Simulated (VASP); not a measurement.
# TiCuS2 (R3m) in VASP: single point with r2SCAN+U

Aim: the single point of TiCuS2 with r2SCAN+U.

Everything below comes from runs of VASP 6.6.1. Logs are shortened: lines on timing, memory, paths and dates and some standing lists are left out, and cuts for length are marked.

## Step 1: The cell of the first run

It takes space group R3m (No. 160, trigonal). Conventional cell: a = 3.486 Å, b = 3.486 Å, c = 18.707 Å, α = 90.00°, β = 90.00°, γ = 120.00°. S (site symmetry 3m) has 1 Cu at 2.18 Å and 3 Ti at 2.38 Å within 2.9 Å. S (site symmetry 3m) has 3 Cu at 2.43 Å and 3 Ti at 2.46 Å within 3.2 Å. Within 2.9 Å of Cu (site symmetry 3m) lie 4 S at 2.18 to 2.43 Å and 1 Ti at 2.77 Å. Ti (site symmetry 3m) has 6 S at 2.38 to 2.46 Å and 1 Cu at 2.77 Å within 3.1 Å.

## Step 2: Single point, r2SCAN+U

POSCAR reads:

```
TiCuS2
1.0
    1.7429721800      3.0189157100      0.0000000000
   -1.7429721800      3.0189157100      0.0000000000
    0.0000000000     -2.0126071700      6.2357250400
S Cu Ti
2 1 1
Direct
    0.7350000000      0.7350000000      0.2050000000
    0.2579000000      0.2579000000      0.7737000000
    0.8517000000      0.8517000000      0.5551000000
    0.0000000000      0.0000000000      0.0000000000
```

INCAR.step1 reads:

```
PREC = Accurate ; ENCUT = 660
ISMEAR = -1 ; SIGMA = 0.0284
LREAL = F ; LASPH = T
NELM = 200 ; LMAXMIX = 4
LDAU = T ; LDAUTYPE = 2
LDAUL = -1 2 2 ; LDAUU = 0 1.51 6.02
LDAUJ = 0 0 0 ; NBANDS = 26
GGA = PE ; ALGO = Normal
EDIFF = 1E-5 ; LWAVE = T
LCHARG = F ; GGA_COMPAT = F
```

INCAR.step2 reads:

```
PREC = Accurate ; ENCUT = 660
EDIFF = 1E-6 ; ISMEAR = -1
SIGMA = 0.0284 ; LREAL = F
LASPH = T ; NELM = 200
ALGO = Normal ; ISIF = 2
LWAVE = F ; LCHARG = T
LMAXMIX = 4 ; LDAU = T
LDAUTYPE = 2 ; LDAUL = -1 2 2
LDAUU = 0 1.51 6.02 ; LDAUJ = 0 0 0
LDAUPRINT = 1 ; METAGGA = R2SCAN
LMIXTAU = T ; LELF = T
LVHAR = T ; NBANDS = 26
ISTART = 1 ; GGA_COMPAT = F
```

KPOINTS reads:

```
Automatic mesh
0
Gamma
  6 6 6
```

Potentials or basis: VASP PAW PBE potentials, release 64 (S, Cu, Ti_sv).

Launch:

```console
$ cat potpaw_PBE.64/S/POTCAR potpaw_PBE.64/Cu/POTCAR potpaw_PBE.64/Ti_sv/POTCAR > POTCAR
$ cp INCAR.step1 INCAR
$ mpirun -np 1 vasp_std > vasp.out
$ cp INCAR.step2 INCAR
$ mpirun -np 1 vasp_std > vasp.out
```

OUTCAR:

```text
PREC = Accurate
   ENCUT = 660
   EDIFF = 1E-6
   ISMEAR = -1
   LREAL = F
   LASPH = T
   NELM = 200
   ISIF = 2
   METAGGA = R2SCAN
   ISTART = 1

 ion  position               nearest neighbor table
   1  0.735  0.735  0.205-   3 2.18   4 2.38   4 2.38   4 2.38
   2  0.258  0.258  0.774-   3 2.43   3 2.43   3 2.43   4 2.46   4 2.46   4 2.46
   3  0.852  0.852  0.555-   1 2.18   2 2.43   2 2.43   2 2.43   4 2.77
   4  0.000  0.000  0.000-   1 2.38   1 2.38   1 2.38   2 2.46   2 2.46   2 2.46   3 2.77

  LATTYP: Found a trigonal (rhomboedric) cell.
 ALAT       =     6.5524709593
 COS(alpha) =     0.8584855797

  Lattice vectors:

 A1 = (   1.7429721800,   1.0063085400,   6.2357250400)
 A2 = (  -1.7429721800,   1.0063085400,   6.2357250400)
 A3 = (   0.0000000000,  -2.0126071700,   6.2357250400)

Analysis of symmetry for initial positions (statically):
=====================================================================
 Subroutine PRICEL returns:
 Original cell was already a primitive cell.

 Routine SETGRP: Setting up the symmetry group for a
 trigonal (rhombohedral) supercell.

 Subroutine GETGRP returns: Found  6 space group operations
 (whereof  6 operations were pure point group operations)
 out of a pool of 12 trial point group operations.

The static configuration has the point symmetry C_3v.

Analysis of symmetry for dynamics (positions and initial velocities):
=====================================================================
 Subroutine PRICEL returns:
 Original cell was already a primitive cell.

 Routine SETGRP: Setting up the symmetry group for a
 trigonal (rhombohedral) supercell.

 Subroutine GETGRP returns: Found  6 space group operations
 (whereof  6 operations were pure point group operations)
 out of a pool of 12 trial point group operations.

The dynamic configuration has the point symmetry C_3v.

 Subroutine INISYM returns: Found  6 space group operations
 (whereof  6 operations are pure point group operations),
 and found     1 'primitive' translations

[... 184 lines left out ...]

spin component  2

  0.1418  0.0000  0.0000  0.0165  0.0000
  0.0000  0.2233  0.0000  0.0000  0.0165
  0.0000  0.0000  0.1188 -0.0000 -0.0000
  0.0165  0.0000 -0.0000  0.2233  0.0000
  0.0000  0.0165 -0.0000  0.0000  0.1418

 occupancies and eigenvectors

  o =  0.1188  v =  0.0000 -0.0000  1.0000 -0.0000  0.0000  0.0000  0.0000  0.0000  0.0000  0.0000      0.0000  0.0000  0.0000  0.0000  0.0000  0.0000  0.0000  0.0000  0.0000  0.0000
  o =  0.1188  v =  0.0000  0.0000  0.0000  0.0000  0.0000  0.0000 -0.0000  1.0000 -0.0000  0.0000      0.0000  0.0000  0.0000  0.0000  0.0000  0.0000  0.0000  0.0000  0.0000  0.0000
  o =  0.1386  v =  0.0000  0.0000  0.0000  0.0000  0.0000 -0.9815  0.0000  0.0000  0.1912  0.0000      0.0000  0.0000  0.0000  0.0000  0.0000  0.0000  0.0000  0.0000  0.0000  0.0000
  o =  0.1386  v = -0.9815  0.0000  0.0000  0.1912  0.0000  0.0000  0.0000  0.0000  0.0000  0.0000      0.0000  0.0000  0.0000  0.0000  0.0000  0.0000  0.0000  0.0000  0.0000  0.0000
  o =  0.1386  v =  0.0000  0.1912  0.0000  0.0000 -0.9815  0.0000  0.0000  0.0000  0.0000  0.0000      0.0000  0.0000  0.0000  0.0000  0.0000  0.0000  0.0000  0.0000  0.0000  0.0000
  o =  0.1386  v =  0.0000  0.0000  0.0000  0.0000  0.0000  0.0000  0.1912  0.0000  0.0000 -0.9815      0.0000  0.0000  0.0000  0.0000  0.0000  0.0000  0.0000  0.0000  0.0000  0.0000
  o =  0.2265  v =  0.0000  0.0000  0.0000  0.0000  0.0000  0.0000 -0.9815  0.0000  0.0000 -0.1912      0.0000  0.0000  0.0000  0.0000  0.0000  0.0000  0.0000  0.0000  0.0000  0.0000
  o =  0.2265  v =  0.0000 -0.9815  0.0000  0.0000 -0.1912  0.0000  0.0000  0.0000  0.0000  0.0000      0.0000  0.0000  0.0000  0.0000  0.0000  0.0000  0.0000  0.0000  0.0000  0.0000
  o =  0.2265  v = -0.1912  0.0000 -0.0000 -0.9815 -0.0000  0.0000  0.0000  0.0000  0.0000  0.0000      0.0000  0.0000  0.0000  0.0000  0.0000  0.0000  0.0000  0.0000  0.0000  0.0000
  o =  0.2265  v =  0.0000  0.0000  0.0000  0.0000  0.0000 -0.1912  0.0000 -0.0000 -0.9815 -0.0000      0.0000  0.0000  0.0000  0.0000  0.0000  0.0000  0.0000  0.0000  0.0000  0.0000

 number of electron      34.9999996 magnetization

 Free energy of the ion-electron system (eV)
  ---------------------------------------------------
  ext. energy  EPLUGINS =         0.00000000
  ---------------------------------------------------
  free energy    TOTEN  =       -39.20184787 eV

  energy without entropy =      -39.19406993  energy(sigma->0) =      -39.19795890

 E-fermi :   7.9701     XC(G=0): -11.4285

 val. band max:        7.9667869589   @ k =   0.0000   0.0000   0.0000
 cond. band min:       7.9775593439   @ k =   0.0000   0.0000   0.1667
 fundamental gap:      0.0107723849
 Fermi energy:         7.9701386221

 k-point     1 :       0.0000    0.0000    0.0000
  band No.  band energies     occupation
      1     -54.1837      2.00000
      2     -29.3491      2.00000
      3     -29.3491      2.00000
      4     -29.2811      2.00000
      5      -8.5694      2.00000
      6      -6.9484      2.00000
[... 685 lines left out ...]
     25      13.9886      0.00000
     26      15.3276      0.00000

 [... further k-points ...]

------------------------ aborting loop because EDIFF is reached ----------------------------------------

  FORCE on cell =-STRESS in cart. coord.  units (eV):
  Direction    XX          YY          ZZ          XY          YZ          ZX
  --------------------------------------------------------------------------------------
  -------------------------------------------------------------------------------------
  Total        2.7410138      2.7410126      4.2961362      0.0000000      0.0000023      0.0000000
  in kB       66.9211513     66.9211219    104.8890688      0.0000000      0.0000556      0.0000000
  external PRESSURE =      79.5771140 kB  Pullay stress =       0.0000000 kB

 VOLUME and BASIS-vectors are now :
 -----------------------------------------------------------------------------
  energy-cutoff  :      660.00
  volume of cell :       65.62
      direct lattice vectors                 reciprocal lattice vectors
     1.742972180  3.018915710  0.000000000     0.286866311  0.165622378  0.053455337
    -1.742972180  3.018915710  0.000000000    -0.286866311  0.165622378  0.053455337
     0.000000000 -2.012607170  6.235725040     0.000000000  0.000000000  0.160366276

 POSITION                                       TOTAL-FORCE (eV/Angst)
 -----------------------------------------------------------------------------------
      0.00000      4.02522      1.27832         0.000000      0.000001      1.983194
      0.00000      0.00000      4.82458         0.000000     -0.000001     -1.590832
      0.00000      4.02522      3.46145         0.000000      0.000000      0.223767
      0.00000      0.00000      0.00000         0.000000     -0.000000     -0.616129
 -----------------------------------------------------------------------------------
    total drift:                               -0.000000     -0.000210      0.007742

  FREE ENERGIE OF THE ION-ELECTRON SYSTEM (eV)
  ---------------------------------------------------
  free  energy   TOTEN  =       -39.2018478673 eV

  energy  without entropy=      -39.1940699328  energy(sigma->0) =      -39.19795890
```

OUTCAR.step1:

```text
PREC = Accurate
   ENCUT = 660
   ISMEAR = -1
   LREAL = F
   LASPH = T
[... 928 lines left out ...]
      0.00000      4.02522      1.27832         0.000000      0.000001      1.901207
      0.00000      0.00000      4.82458         0.000000     -0.000001     -1.506894
      0.00000      4.02522      3.46145         0.000000      0.000000      0.262050
      0.00000      0.00000      0.00000         0.000000     -0.000000     -0.656362
 -----------------------------------------------------------------------------------
    total drift:                               -0.000000      0.000010     -0.000290

  FREE ENERGIE OF THE ION-ELECTRON SYSTEM (eV)
  ---------------------------------------------------
  free  energy   TOTEN  =       -18.4739864651 eV

  energy  without entropy=      -18.4672398098  energy(sigma->0) =      -18.47061314
```

OSZICAR.step1:

```text
N       E                     dE             d eps       ncg     rms          rms(c)
DAV:   1     0.362869880062E+03    0.36287E+03   -0.18388E+04  1680   0.191E+03
DAV:   2     0.205292513993E+02   -0.34234E+03   -0.32850E+03  1674   0.444E+02
DAV:   3    -0.204107547765E+02   -0.40940E+02   -0.39685E+02  2410   0.147E+02
DAV:   4    -0.225982097287E+02   -0.21875E+01   -0.21690E+01  2456   0.313E+01
DAV:   5    -0.226995913969E+02   -0.10138E+00   -0.10123E+00  2312   0.642E+00    0.156E+01
DAV:   6    -0.186253753938E+02    0.40742E+01   -0.19131E+01  2416   0.684E+01    0.772E+00
DAV:   7    -0.184750486807E+02    0.15033E+00   -0.31396E+00  2342   0.382E+01    0.563E+00
DAV:   8    -0.184857856595E+02   -0.10737E-01   -0.54951E-01  2664   0.161E+01    0.258E+00
DAV:   9    -0.184818028077E+02    0.39829E-02   -0.30033E-01  2352   0.133E+01    0.998E-01
DAV:  10    -0.184711715289E+02    0.10631E-01   -0.65120E-02  2416   0.517E+00    0.367E-01
DAV:  11    -0.184728606181E+02   -0.16891E-02   -0.57535E-03  2688   0.867E-01    0.215E-01
DAV:  12    -0.184734709342E+02   -0.61032E-03   -0.19288E-03  2432   0.381E-01    0.134E-01
DAV:  13    -0.184735980597E+02   -0.12713E-03   -0.15107E-04  1992   0.666E-02    0.847E-02
DAV:  14    -0.184738640537E+02   -0.26599E-03   -0.77055E-04  2208   0.112E-01    0.368E-02
DAV:  15    -0.184739304174E+02   -0.66364E-04   -0.14561E-04  1784   0.424E-02    0.202E-02
DAV:  16    -0.184739809517E+02   -0.50534E-04   -0.28528E-04  1768   0.578E-02    0.157E-02
DAV:  17    -0.184739864651E+02   -0.55135E-05   -0.37937E-05  1506   0.272E-02
   1 F= -.18473986E+02 E0= -.18470613E+02  d E =-.674666E-02
```

It took 5.9 min on 1 thread of Intel Xeon (Emerald Rapids), shared host; peak memory 0.28 GiB.

What came out:

```
Free energy            : -39.2018 eV
Pressure               : 8.0 GPa
Largest force          : 1.983 eV/Å
Band gap on the k mesh : zero (an odd number of electrons rules out a gap without spin polarisation)
```

Forces on the atoms (eV/Å):
```
S    0.000  0.000  1.983
S    0.000  0.000 -1.591
Cu   0.000  0.000  0.224
Ti   0.000  0.000 -0.616
```

Stress tensor (GPa, compression positive):
```
 6.69  0.00  0.00
 0.00  6.69  0.00
 0.00  0.00 10.49
```

Levels at points of the mesh, in eV from the Fermi level:
```
           k point  band 14  band 15  band 16  band 17  band 18  band 19  band 20  band 21  band 22  band 23
(0.00, 0.00, 0.00)    -3.44    -2.17    -1.42    -1.42     0.00     0.00     0.41     2.50     2.72     2.72
(0.50, 0.00, 0.00)    -3.18    -3.06    -2.78    -2.33    -0.53     1.42     1.73     2.32     2.69     4.14
(0.50, 0.50, 0.00)    -3.16    -2.93    -2.68    -2.64    -0.83     1.44     1.75     2.70     2.83     2.89
(0.00, 0.00, 0.50)    -3.25    -3.25    -2.01    -2.01     0.04     0.04     1.31     3.02     3.02     3.97
```

Eigenvalues of the final occupation matrices:
| site | spin | trace | eigenvalues |
| --- | --- | --- | --- |
| site 3 d | 1 | 4.68 | 0.92 0.94 0.94 0.94 0.94 |
| site 3 d | 2 | 4.68 | 0.92 0.94 0.94 0.94 0.94 |
| site 4 d | 1 | 0.85 | 0.12 0.14 0.14 0.23 0.23 |
| site 4 d | 2 | 0.85 | 0.12 0.14 0.14 0.23 0.23 |

Caveat: the cell stands under pressure; the PAW data sets were made with another functional, which shifts forces and pressure a little; an odd number of electrons without spin polarisation forces a metal; a magnetic or distorted state may lie lower; U without spin polarisation on a metal has little footing.
